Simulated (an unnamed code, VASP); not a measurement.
# Cross-check of Al4Ga3N7 (GaN/AlN (0001) stack, 6 and 8 bilayers, on GaN) between VASP and the unnamed code, part 2 of 2

Wanted: the spread between two codes on one cell, functional and k mesh. The structure shown is the start of the unnamed-code relaxation below; VASP solves that cell, so the two are compared at the walk's first step.

VASP 6.6.1 and the unnamed code.

So far: Starting point; the unnamed code: relaxation, PBE.

**3. VASP: single point, PBE, start cell**

Level of this step: PBE; plane waves and PAW (Ga_d, N, Al) (VASP).

The same cell, functional, mesh and smearing now go to VASP, with its own data sets.

Lines of VASP's logs that name or quote its potential files are left out.

Contents of INCAR:

```
SYSTEM = Al4Ga3N7
PREC = Accurate
ENCUT = 520
EDIFF = 1E-06
NELM = 120
ISMEAR = -1
SIGMA = 0.025
LREAL = Auto
ALGO = Normal
GGA = PE
NBANDS = 432
LORBIT = 11
LWAVE = .FALSE.
LCHARG = .FALSE.
ISIF = 2
LASPH = .TRUE.
GGA_COMPAT = .FALSE.
EFERMI = MIDGAP
KPAR = 4
```

Contents of POSCAR:

```
Al4Ga3N7
1.0
    6.4400000000      0.0000000000      0.0000000000
   -3.2200000000      5.5772000000      0.0000000000
    0.0000000000      0.0000000000     35.7200000000
Ga N Al
24 56 32
Direct
    0.1683483531      0.3362619235      0.0170996641
    0.0069891780      0.0059348777      0.0916013438
    0.1631644522      0.3315462956      0.1644512878
    0.9995668033      0.9994441655      0.2385302352
    0.1621798010      0.3320304095      0.3115397536
    0.0030581899      0.9994083052      0.3846696529
    0.1679480966      0.8343433981      0.0182194849
    0.9993715819      0.4964139712      0.0903499440
    0.1702154903      0.8400272538      0.1645296753
    0.9992016375      0.4987448899      0.2379311310
    0.1732040633      0.8401348347      0.3105403135
    0.0003165717      0.5033350068      0.3844288914
    0.6667875674      0.3308111597      0.0180711086
    0.5042371203      0.0026357312      0.0912597984
    0.6616406561      0.3324428028      0.1646696529
    0.5037208824      0.0036218891      0.2373796193
    0.6694514668      0.3298967224      0.3110302352
    0.4954407809      0.9968442946      0.3846696529
    0.6634688871      0.8359750412      0.0183902576
    0.4977709623      0.4979021731      0.0918812990
    0.6639429534      0.8323890124      0.1645296753
    0.4998688683      0.4990855626      0.2385106383
    0.6682519992      0.8308828803      0.3116489362
    0.5027968363      0.5016495733      0.3842497200
    0.1603468915      0.3271534103      0.0743589026
    0.0006802630      0.9968263645      0.1475000000
    0.1659783232      0.3356522986      0.2199496081
    0.9983538646      0.9995338163      0.2935694289
    0.1696022081      0.3337696335      0.3664613662
    0.0003385690      0.9998386287      0.4398600224
[... 76 atom lines left out ...]
    0.6663363147      0.8314925052      0.5967889138
    0.4955409034      0.4994979560      0.6660386338
    0.6631724751      0.8322455713      0.7372088466
    0.5018652851      0.5003765330      0.8062094065
    0.6680583781      0.8337875637      0.8771192609
    0.4985388803      0.5040342824      0.9461198208
```

Contents of KPOINTS:

```
Automatic mesh
0
Gamma
3 3 1
0 0 0
```

PAW data sets: Ga_d, N and Al (PBE family, release 64).

The run is started by

```console
$ mpirun -np 16 vasp_std
```

Numbers of over 12 decimals in the logs are rounded to 6 here.

The log of the run:

```text
[banner, memory and clock lines left out]
running   16 mpi-ranks, on    1 nodes
[...]
|                                                                             |
|           W    W    AA    RRRRR   N    N  II  N    N   GGGG   !!!           |
|           W    W   A  A   R    R  NN   N  II  NN   N  G    G  !!!           |
|           W    W  A    A  R    R  N N  N  II  N N  N  G       !!!           |
|           W WW W  AAAAAA  RRRRR   N  N N  II  N  N N  G  GGG   !            |
|           WW  WW  A    A  R   R   N   NN  II  N   NN  G    G                |
|           W    W  A    A  R    R  N    N  II  N    N   GGGG   !!!           |
|                                                                             |
|     For optimal performance we recommend to set                             |
|       NCORE = 2 up to number-of-cores-per-socket                            |
|     NCORE specifies how many cores store one orbital (NPAR=cpu/NCORE).      |
|     This setting can greatly improve the performance of VASP for DFT.       |
|     The default, NCORE=1 might be grossly inefficient on modern             |
|     multi-core architectures or massively parallel machines. Do your        |
|     Unfortunately you need to use the default for GW and RPA                |
|     calculations (for HF NCORE is supported but not extensively tested      |
|     yet).                                                                   |
|                                                                             |

 LDA part: xc-table for (Slater+PW92), standard interpolation
 POSCAR, INCAR and KPOINTS ok, starting setup
[...]
entering main loop
       N       E                     dE             d eps       ncg     rms          rms(c)
DAV:   1     0.110348226172E+05    0.11035E+05   -0.24250E+05  4320   0.227E+03
DAV:   2     0.237601012577E+04   -0.86588E+04   -0.81341E+04  4320   0.672E+02
DAV:   3    -0.481056961855E+03   -0.28571E+04   -0.26270E+04  5944   0.270E+02
DAV:   4    -0.861941231323E+03   -0.38088E+03   -0.37484E+03  5864   0.103E+02
[...]
DAV:  19    -0.765918777041E+03   -0.13477E-05   -0.32238E-05  6752   0.307E-02    0.822E-03
DAV:  20    -0.765918778031E+03   -0.99010E-06   -0.10056E-05  3784   0.158E-02    0.502E-03
DAV:  21    -0.765918778356E+03   -0.32464E-06   -0.29580E-06  3312   0.142E-02
   1 F= -.76591878E+03 E0= -.76591878E+03  d E =-.135278E-17
```

Parts of OUTCAR (step 3):

```text
  FREE ENERGIE OF THE ION-ELECTRON SYSTEM (eV)
  ---------------------------------------------------
  free  energy   TOTEN  =      -765.9187783561 eV

  energy  without entropy=     -765.9187783561  energy(sigma->0) =     -765.91877836
```

The run ends at a pressure of -5.20 GPa, with forces up to 1.2 eV/Å.

**4. Comparison**

Known differences besides the potentials themselves: the cutoff is 420 eV in the unnamed code and 520 eV in VASP (PREC = Accurate, projectors in real space). Total energies have different zeros and are not compared.

Forces on 9 of the 112 atoms, those with the largest forces and the largest differences (eV/Å; atoms numbered as in POSCAR):

| atom | unnamed code x, y, z | VASP x, y, z |
| --- | --- | --- |
| Ga2 | -0.430, -1.050, 0.086 | -0.425, -1.042, 0.076 |
| Ga8 | -0.216, 0.554, 0.709 | -0.213, 0.551, 0.704 |
| N25 | 0.525, 0.776, -0.734 | 0.519, 0.766, -0.722 |
| N30 | -0.278, -0.028, 0.482 | -0.277, -0.028, 0.500 |
| N44 | 0.092, 0.175, 0.780 | 0.091, 0.176, 0.799 |
| N58 | -0.293, -0.231, 0.539 | -0.293, -0.231, 0.558 |
| Al83 | 0.750, -0.216, 0.401 | 0.750, -0.219, 0.409 |
| Al86 | 0.135, 0.518, -0.639 | 0.134, 0.515, -0.639 |
| Al96 | -0.453, -0.676, -0.026 | -0.451, -0.678, -0.023 |

The forces differ by 3.8 meV/Å r.m.s., which is 1.3 % of the r.m.s. force of 0.300 eV/Å (both taken over all components).

**5. What came out**

* r.m.s. force difference (single point, PBE, start cell): 1.3 % of the r.m.s. force

In words: The r.m.s. force difference is 1.3 % of the r.m.s. force (single point, PBE, start cell), within the 3 % picked in this series as the mark of a large difference. VASP runs on this material, other cells and data sets included, that failed, so that no pair exists: single point, PBE (timeout). How closely two codes agree says nothing of how well the functional describes the real material.

[Lines on the potential files, build, host, timing and source positions are cut from VASP's logs without a mark.]

[Logs are printed without paths, hosts, clocks, repeated set-up lines and the standing remarks that a program may print on its own settings, such as how far it seeks lower states.]

[Hosts, paths, dates, database ids (printed as entryN), source tags and the programs' standing remarks are cut or masked in the printed files.]

[VASP runs that did not converge can be left out without a line of their own.]
